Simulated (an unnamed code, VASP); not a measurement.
Two plane-wave programs on Cu3SeF

Contents of INCAR:

```
PREC = Accurate ; ENCUT = 520
EDIFF = 1E-6 ; ISMEAR = 0
SIGMA = 0.05 ; LREAL = F
LASPH = T ; NELM = 100
ALGO = Normal ; ISIF = 2
LWAVE = F ; LCHARG = T
GGA = CA ; LELF = T
LVHAR = T ; NBANDS = 31
```

KPOINTS

```
Automatic mesh
0
Gamma
  4 4 4
```

POSCAR

```
Cu3SeF
1.0
    4.2000000000      0.0000000000      0.0000000000
    0.0000000000      4.2000000000      0.0000000000
    0.0000000000      0.0000000000      4.2000000000
Se F Cu
1 1 3
Direct
    0.0000000000      0.0000000000      0.0000000000
    0.5000000000      0.5000000000      0.5000000000
    0.5000000000      0.5000000000      0.0000000000
    0.5000000000      0.0000000000      0.5000000000
    0.0000000000      0.5000000000      0.5000000000
```

Input for the unnamed code:

```yaml
crystal:
  lattice:
    - [4.2, 0.0, 0.0]
    - [0.0, 4.2, 0.0]
    - [0.0, 0.0, 4.2]
  atoms:
    - { symbol: Se, position: [0.0, 0.0, 0.0] }
    - { symbol: F, position: [0.5, 0.5, 0.5] }
    - { symbol: Cu, position: [0.5, 0.5, 0.0] }
    - { symbol: Cu, position: [0.5, 0.0, 0.5] }
    - { symbol: Cu, position: [0.0, 0.5, 0.5] }
basis:
  ecutwfc: 420
kpoints:
  mp_grid: { grid: [4, 4, 4] }
hamiltonian:
  xc: lda
scf:
  occupations: { method: gaussian, width: 0.05 }
output:
  forces: true
  stress: true
  eigenvalues: true
```

The cell comes from a database or a generator and needn't be the stable form of this composition.

Alike in both runs: task single point; functional LDA; k mesh 4 × 4 × 4; occupations gaussian, width 0.05 eV; no spin polarisation.

|  | VASP | unnamed code |
| --- | --- | --- |
| version | VASP 6.6.1 | unnamed code |
| potentials or method | VASP PAW LDA potentials, release 64 (Se, F, Cu) | scalar-relativistic, plane waves, PAW |
| plane-wave cutoff (eV) | 520 | 420 |
| valence electrons in the cell | 46 | 80 |

|  | VASP | unnamed code | unnamed code less VASP |
| --- | --- | --- | --- |
| gap on the k mesh at the Fermi level (eV) | none | none | - |
| pressure (GPa) | -8.6 | -8.8 | -0.24 |

A gap of «none» marks a metal or a gap that the smearing closes. The two sets of potentials don't hold the same shells in valence.

Caveats: the k mesh is coarse (spacing up to 0.37 Å⁻¹), so the values aren't converged; the run has no spin polarisation; semilocal functionals often make such compounds metallic where correlation or magnetic order opens a gap, which also shifts bond lengths. With open d or f shells a metallic result of LDA can be an artefact of self-interaction; +U or a hybrid may open a gap.

Run times:

|  | unnamed code | VASP |
| --- | --- | --- |
| wall time | 4.4 s | not given |
| run on | 1 thread | 1 core |
| processor | not recorded | Intel Xeon Platinum 8488C (Sapphire Rapids) |
| launch command | `dft run input.yaml --threads 1 --pin off --max-ram 1228MiB --backend cpu --events-out ev --progress --plain --runs-dir out` | `mpirun -np 1 vasp_std > vasp.out` |

Each run was timed once on a host shared with other jobs, which can slow it. A time includes anything else that the run computed. The unnamed code was a development build. These times show the scale of the cost.
